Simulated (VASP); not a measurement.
Given:

```
CELL_PARAMETERS angstrom
     10.93707     0.00000     0.00000
      0.00000    10.93707     0.00000
      0.00000     0.00000    10.93707
ATOMIC_POSITIONS crystal
  Si 0.50000 0.00000 0.00000
  Si 0.62500 0.12500 0.12500
  Si 0.75000 0.25000 0.00000
  Si 0.87500 0.37500 0.12500
  Si 0.75000 0.00000 0.25000
  Si 0.87500 0.12500 0.37500
  Si 0.00000 0.00000 0.00000
  Si 0.12500 0.12500 0.12500
  Si 0.25000 0.25000 0.00000
  Si 0.37751 0.37545 0.12185
  Si 0.50000 0.50000 0.00000
  Si 0.62500 0.62500 0.12500
  Si 0.75000 0.75000 0.00000
  Si 0.87500 0.87500 0.12500
  Si 0.25000 0.00000 0.25000
  Si 0.37813 0.12597 0.37459
  Si 0.50186 0.25453 0.25126
  Si 0.62057 0.37168 0.37634
  Si 0.75000 0.50000 0.25000
  Si 0.87500 0.62500 0.37500
  Si 0.50000 0.00000 0.50000
  Si 0.62500 0.12500 0.62500
  Si 0.75000 0.25000 0.50000
  Si 0.87500 0.37500 0.62500
  Si 0.75000 0.00000 0.75000
  Si 0.87500 0.12500 0.87500
  Si 0.00000 0.50000 0.00000
  Si 0.12500 0.62500 0.12500
  Si 0.25000 0.75000 0.00000
  Si 0.37500 0.87500 0.12500
  Si 0.00000 0.25000 0.25000
  Si 0.12562 0.37510 0.37506
  Si 0.24963 0.50040 0.25071
  Si 0.37072 0.62222 0.37282
  Si 0.50000 0.75000 0.25000
  Si 0.62500 0.87500 0.37500
  Si 0.00000 0.00000 0.50000
  Si 0.12500 0.12500 0.62500
  Si 0.24560 0.24642 0.49766
  Si 0.37826 0.37049 0.62154
  Si 0.49807 0.50037 0.49645
  Si 0.62500 0.62500 0.62500
  Si 0.75000 0.75000 0.50000
  Si 0.87500 0.87500 0.62500
  Si 0.25000 0.00000 0.75000
  Si 0.37500 0.12500 0.87500
  Si 0.50000 0.25000 0.75000
  Si 0.62500 0.37500 0.87500
  Si 0.75000 0.50000 0.75000
  Si 0.87500 0.62500 0.87500
  Si 0.00000 0.75000 0.25000
  Si 0.12500 0.87500 0.37500
  Si 0.00000 0.50000 0.50000
  Si 0.12500 0.62500 0.62500
  Si 0.25000 0.75000 0.50000
  Si 0.37500 0.87500 0.62500
  Si 0.00000 0.25000 0.75000
  Si 0.12500 0.37500 0.87500
  Si 0.25000 0.50000 0.75000
  Si 0.37500 0.62500 0.87500
  Si 0.50000 0.75000 0.75000
  Si 0.62500 0.87500 0.87500
  Si 0.00000 0.75000 0.75000
  Si 0.12500 0.87500 0.87500
  N  0.37300 0.37334 0.37745
```
Cell charge -1.

All values below come from PBE GGA, VASP's PBE PAW potentials (set 64) (plane waves; VASP 6.6.1). Numerical set-up: PREC = Normal, LREAL = Auto, ISYM = 0, NELECT = 262.0, EDIFF = 1E-5, 400 eV cut-off, 1×1×1 Γ-centred mesh, Gaussian smearing of 0.050 eV, potentials Si N.

The cell is charged, with a uniform compensating background. The supercell is sampled at Γ alone, which is coarse: total energies, pressure and levels can be off, energies of defects by several tenths of an eV.

**Question.** The ions are relaxed. Which structure does the run end with?

**Answer.** 
```
CELL_PARAMETERS angstrom
     10.93707     0.00000     0.00000
      0.00000    10.93707     0.00000
      0.00000     0.00000    10.93707
ATOMIC_POSITIONS crystal
  Si 0.49879 0.00186 0.00310
  Si 0.61770 0.13197 0.13383
  Si 0.74784 0.25105 0.00327
  Si 0.87844 0.37523 0.12239
  Si 0.74670 0.00283 0.25081
  Si 0.87655 0.12476 0.37451
  Si 0.99699 0.00143 0.99731
  Si 0.12330 0.12335 0.12362
  Si 0.25001 0.24971 0.00181
  Si 0.37331 0.37640 0.12720
  Si 0.50005 0.49969 0.00204
  Si 0.62659 0.62649 0.12349
  Si 0.74847 0.75275 0.99719
  Si 0.87204 0.87768 0.12445
  Si 0.24313 0.98846 0.24331
  Si 0.36717 0.10390 0.36635
  Si 0.48481 0.26498 0.27524
  Si 0.64602 0.38269 0.36598
  Si 0.76148 0.50689 0.24330
  Si 0.87879 0.62697 0.37551
  Si 0.49769 0.99692 0.49781
  Si 0.61881 0.13095 0.61898
  Si 0.75272 0.25204 0.49774
  Si 0.87660 0.37517 0.62518
  Si 0.74488 0.00491 0.74500
  Si 0.87222 0.12654 0.87229
  Si 0.99755 0.50104 0.99721
  Si 0.12050 0.62926 0.12072
  Si 0.24890 0.75235 0.99760
  Si 0.37498 0.87138 0.12259
  Si 0.00150 0.25033 0.24975
  Si 0.12731 0.37676 0.37301
  Si 0.24455 0.50508 0.24414
  Si 0.37298 0.62215 0.37286
  Si 0.49961 0.74796 0.24983
  Si 0.62505 0.87294 0.37464
  Si 0.00373 0.00210 0.49866
  Si 0.13426 0.13213 0.61774
  Si 0.27603 0.26543 0.48377
  Si 0.36643 0.38365 0.64524
  Si 0.48451 0.47361 0.48362
  Si 0.61738 0.61513 0.61758
  Si 0.74761 0.74597 0.49894
  Si 0.87201 0.87782 0.62291
  Si 0.25068 0.00273 0.74677
  Si 0.37464 0.12468 0.87631
  Si 0.49743 0.25249 0.75248
  Si 0.62516 0.37520 0.87648
  Si 0.74693 0.49914 0.74682
  Si 0.87198 0.62595 0.87185
  Si 0.99755 0.75223 0.24953
  Si 0.12310 0.87093 0.37543
  Si 0.00213 0.49975 0.50015
  Si 0.12325 0.62654 0.62704
  Si 0.25012 0.74743 0.50006
  Si 0.37463 0.87288 0.62518
  Si 0.00355 0.25100 0.74785
  Si 0.12285 0.37468 0.87871
  Si 0.24317 0.50678 0.76161
  Si 0.37508 0.62694 0.87911
  Si 0.49861 0.74583 0.74786
  Si 0.62319 0.87731 0.87200
  Si 0.99681 0.75323 0.74833
  Si 0.12397 0.87789 0.87210
  N  0.42821 0.32164 0.42752
```
Cell charge -1.

**Question.** How much energy does the relaxation gain?

**Answer.** The energy (σ→0) changes by -31.7 meV/atom, in 54 ionic steps.

The cell is a supercell with a defect, built from Si (diamond): N_i, charge -1. The run is not spin-polarised, so no state with unpaired spins was tried.
